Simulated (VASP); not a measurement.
These are vdW-DF2, VASP's PBE PAW potentials (set 64) (plane waves; VASP) values and carry that method's errors.

The input files of a VASP run:

### INCAR
```
SYSTEM = SnS2
PREC = Accurate
ENCUT = 520
EDIFF = 1E-6
NELM = 100
ALGO = Normal
LREAL = .FALSE.
LASPH = .TRUE.
ISMEAR = 0
SIGMA = 0.05
GGA = ML
ZAB_VDW = -1.8867
LUSE_VDW = .TRUE.
AGGAC = 0.0
LMAXMIX = 4
LWAVE = .FALSE.
LCHARG = .FALSE.
IBRION = 2
ISIF = 3
NSW = 60
EDIFFG = -0.02
```

File KPOINTS:
```
Automatic mesh
0
Gamma
6 6 4
0 0 0
```

**POSCAR**
```
SnS2
1
    1.8299694543    -3.1696003497     0.0000000000
    1.8299694543     3.1696003497    -0.0000000000
   -0.0000000000     0.0000000000     5.9088544401
Sn S
1 2
Direct
  0.0000000000   0.0000000000   0.0000000000
  0.3333330000   0.6666670000   0.2487271819
  0.6666670000   0.3333330000   0.7512728181
```

POTCAR, in this order: Sn_d S (PBE.64 set). Program: vasp_std.

The run wrote:

OSZICAR:
```
       N       E                     dE             d eps       ncg     rms          rms(c)
DAV:   1     0.212827724172E+03    0.21283E+03   -0.12853E+04   832   0.182E+03
DAV:   2     0.166645083735E+02   -0.19616E+03   -0.19154E+03   904   0.422E+02
DAV:   3    -0.587429715138E+01   -0.22539E+02   -0.21854E+02  1050   0.128E+02
DAV:   4    -0.659243071464E+01   -0.71813E+00   -0.71735E+00  1027   0.240E+01
DAV:   5    -0.661259546116E+01   -0.20165E-01   -0.20163E-01  1320   0.396E+00    0.784E+00
DAV:   6    -0.585215394094E+01    0.76044E+00   -0.21702E+00  1212   0.142E+01    0.622E+00
DAV:   7    -0.584291391221E+01    0.92400E-02   -0.37055E-01   992   0.358E+00    0.304E+00
DAV:   8    -0.584799621757E+01   -0.50823E-02   -0.30522E-02  1061   0.192E+00    0.850E-01
DAV:   9    -0.584862728209E+01   -0.63106E-03   -0.54329E-03  1062   0.667E-01    0.158E-01
DAV:  10    -0.584852024870E+01    0.10703E-03   -0.61291E-04  1053   0.223E-01    0.972E-02
DAV:  11    -0.584856951722E+01   -0.49269E-04   -0.10944E-04  1009   0.952E-02    0.502E-02
DAV:  12    -0.584856431225E+01    0.52050E-05   -0.88017E-06  1062   0.241E-02    0.102E-02
DAV:  13    -0.584856631237E+01   -0.20001E-05   -0.38814E-06   978   0.214E-02    0.328E-03
DAV:  14    -0.584856630814E+01    0.42310E-08   -0.18874E-07   505   0.319E-03
   1 F= -.58485663E+01 E0= -.58485663E+01  d E =-.584857E+01
       N       E                     dE             d eps       ncg     rms          rms(c)
DAV:   1    -0.106272116671E+02   -0.47786E+01   -0.13986E+02  1057   0.222E+02    0.126E+01
DAV:   2    -0.710123075270E+01    0.35260E+01   -0.73358E+00  1026   0.395E+01    0.569E+00
DAV:   3    -0.601151326617E+01    0.10897E+01   -0.36459E+00  1054   0.253E+01    0.116E+00
DAV:   4    -0.598480161003E+01    0.26712E-01   -0.15248E-01   881   0.357E+00    0.558E-01
DAV:   5    -0.596976711659E+01    0.15034E-01   -0.12859E-02  1145   0.117E+00    0.234E-01
DAV:   6    -0.596813272822E+01    0.16344E-02   -0.20206E-03   987   0.641E-01    0.981E-02
DAV:   7    -0.596780355273E+01    0.32918E-03   -0.32674E-04  1174   0.182E-01    0.550E-02
DAV:   8    -0.596780569529E+01   -0.21426E-05   -0.18400E-05  1012   0.395E-02    0.183E-02
DAV:   9    -0.596780599103E+01   -0.29574E-06   -0.23388E-06   788   0.188E-02
   2 F= -.59678060E+01 E0= -.59678060E+01  d E =-.119240E+00
       N       E                     dE             d eps       ncg     rms          rms(c)
DAV:   1    -0.689017241034E+01   -0.92237E+00   -0.20070E+01  1028   0.614E+01    0.592E+00
DAV:   2    -0.620767478449E+01    0.68250E+00   -0.14413E+00  1020   0.192E+01    0.233E+00
DAV:   3    -0.604941548611E+01    0.15826E+00   -0.49548E-01  1023   0.105E+01    0.660E-01
DAV:   4    -0.604291517559E+01    0.65003E-02   -0.23820E-02  1220   0.145E+00    0.346E-01
DAV:   5    -0.604121879396E+01    0.16964E-02   -0.12773E-03  1045   0.369E-01    0.144E-01
DAV:   6    -0.604111315361E+01    0.10564E-03   -0.29471E-04  1172   0.144E-01    0.494E-02
DAV:   7    -0.604111740347E+01   -0.42499E-05   -0.23012E-05  1025   0.457E-02    0.107E-02
DAV:   8    -0.604111022987E+01    0.71736E-05   -0.52181E-06   839   0.305E-02    0.392E-03
DAV:   9    -0.604110995279E+01    0.27708E-06   -0.13374E-07   447   0.378E-03
   3 F= -.60411100E+01 E0= -.60411100E+01  d E =-.192544E+00
       N       E                     dE             d eps       ncg     rms          rms(c)
DAV:   1    -0.606368622212E+01   -0.22576E-01   -0.67079E-01   861   0.711E+00    0.727E-01
DAV:   2    -0.605248226828E+01    0.11204E-01   -0.41447E-02  1021   0.180E+00    0.406E-01
DAV:   3    -0.604918448754E+01    0.32978E-02   -0.76050E-03  1128   0.958E-01    0.169E-01
DAV:   4    -0.604859971644E+01    0.58477E-03   -0.80511E-04  1173   0.435E-01    0.562E-02
DAV:   5    -0.604857198511E+01    0.27731E-04   -0.20577E-04  1184   0.154E-01    0.186E-02
DAV:   6    -0.604857187251E+01    0.11260E-06   -0.22593E-05   957   0.554E-02    0.871E-03
DAV:   7    -0.604857229428E+01   -0.42177E-06   -0.19336E-06   689   0.190E-02
   4 F= -.60485723E+01 E0= -.60485723E+01  d E =-.746234E-02
       N       E                     dE             d eps       ncg     rms          rms(c)
DAV:   1    -0.605736491617E+01   -0.87930E-02   -0.33524E-01   853   0.497E+00    0.513E-01
DAV:   2    -0.605180591721E+01    0.55590E-02   -0.20740E-02  1020   0.132E+00    0.288E-01
DAV:   3    -0.605016453458E+01    0.16414E-02   -0.38856E-03  1114   0.703E-01    0.120E-01
DAV:   4    -0.604987710703E+01    0.28743E-03   -0.43955E-04  1163   0.303E-01    0.402E-02
DAV:   5    -0.604986317370E+01    0.13933E-04   -0.10780E-04  1204   0.108E-01    0.130E-02
DAV:   6    -0.604986292606E+01    0.24764E-06   -0.11034E-05   921   0.388E-02    0.632E-03
DAV:   7    -0.604986315737E+01   -0.23132E-06   -0.10521E-06   550   0.141E-02
   5 F= -.60498632E+01 E0= -.60498632E+01  d E =-.875320E-02
       N       E                     dE             d eps       ncg     rms          rms(c)
DAV:   1    -0.604994537330E+01   -0.82447E-04   -0.29203E-03   846   0.461E-01    0.484E-02
DAV:   2    -0.604989656680E+01    0.48806E-04   -0.18157E-04  1028   0.144E-01    0.269E-02
DAV:   3    -0.604988163593E+01    0.14931E-04   -0.36587E-05  1091   0.711E-02    0.113E-02
DAV:   4    -0.604987935869E+01    0.22772E-05   -0.42510E-06   891   0.268E-02    0.382E-03
DAV:   5    -0.604987949718E+01   -0.13849E-06   -0.10400E-06   448   0.105E-02
   6 F= -.60498795E+01 E0= -.60498795E+01  d E =-.876954E-02
       N       E                     dE             d eps       ncg     rms          rms(c)
DAV:   1    -0.604989338043E+01   -0.14022E-04   -0.71864E-04   838   0.229E-01    0.237E-02
DAV:   2    -0.604988149466E+01    0.11886E-04   -0.45024E-05  1039   0.727E-02    0.134E-02
DAV:   3    -0.604987767710E+01    0.38176E-05   -0.88412E-06  1003   0.355E-02    0.567E-03
DAV:   4    -0.604987712277E+01    0.55433E-06   -0.73012E-07   437   0.137E-02
   7 F= -.60498771E+01 E0= -.60498771E+01  d E =-.876717E-02
       N       E                     dE             d eps       ncg     rms          rms(c)
DAV:   1    -0.604996779816E+01   -0.90121E-04   -0.59177E-03   816   0.512E-01    0.514E-02
DAV:   2    -0.604995903568E+01    0.87625E-05   -0.35260E-04   829   0.201E-01    0.256E-02
DAV:   3    -0.604994693731E+01    0.12098E-04   -0.21949E-05   978   0.564E-02    0.143E-02
DAV:   4    -0.604994230763E+01    0.46297E-05   -0.11710E-05  1106   0.404E-02    0.393E-03
DAV:   5    -0.604994200701E+01    0.30062E-06   -0.21991E-06   513   0.130E-02
   8 F= -.60499420E+01 E0= -.60499420E+01  d E =-.648842E-04
```

OUTCAR:
```
------------------------ aborting loop because EDIFF is reached ----------------------------------------
  FORCE on cell =-STRESS in cart. coord.  units (eV):
  Direction    XX          YY          ZZ          XY          YZ          ZX
  --------------------------------------------------------------------------------------
  Total        0.0011390      0.0011390      0.0303928      0.0000000      0.0000000      0.0000000
  in kB        0.0239014      0.0239014      0.6377685      0.0000000      0.0000000      0.0000000
  external PRESSURE =       0.2285238 kB  Pullay stress =       0.0000000 kB
  volume of cell :       76.35
      direct lattice vectors                 reciprocal lattice vectors
     1.916163668 -3.318893147 -0.000000000     0.260938044 -0.150652636 -0.000000000
     1.916163668  3.318893147  0.000000000     0.260938044  0.150652636  0.000000000
    -0.000000000 -0.000000000  6.002919705     0.000000000 -0.000000000  0.166585603
  FREE ENERGIE OF THE ION-ELECTRON SYSTEM (eV)
  ---------------------------------------------------
  free  energy   TOTEN  =        -6.0499420070 eV

  energy  without entropy=       -6.0499420070  energy(sigma->0) =       -6.04994201

 reached required accuracy - stopping structural energy minimisation
```
(Selected blocks of OUTCAR.)

File CONTCAR:
```
SnS2
   1.00000000000000
     1.9161636681461889   -3.3188931472428984   -0.0000000000000000
     1.9161636681461889    3.3188931472428984    0.0000000000000000
    -0.0000000000000000   -0.0000000000000000    6.0029197050378542
  Sn              S
     1     2
Direct
     1.0000000000000000    1.0000000000000000    0.0000000000000000
     0.3333330000000032    0.6666669999999968    0.2499200941959485
     0.6666669999999968    0.3333330000000032    0.7500799058040515
```

Energy and stress use the plane-wave basis of the starting cell.

The compound is SnS2 in the 1T layered structure. This run relaxes it. Symmetry was kept, so distortions that lower it aren't found. The start is the result of an earlier pass.
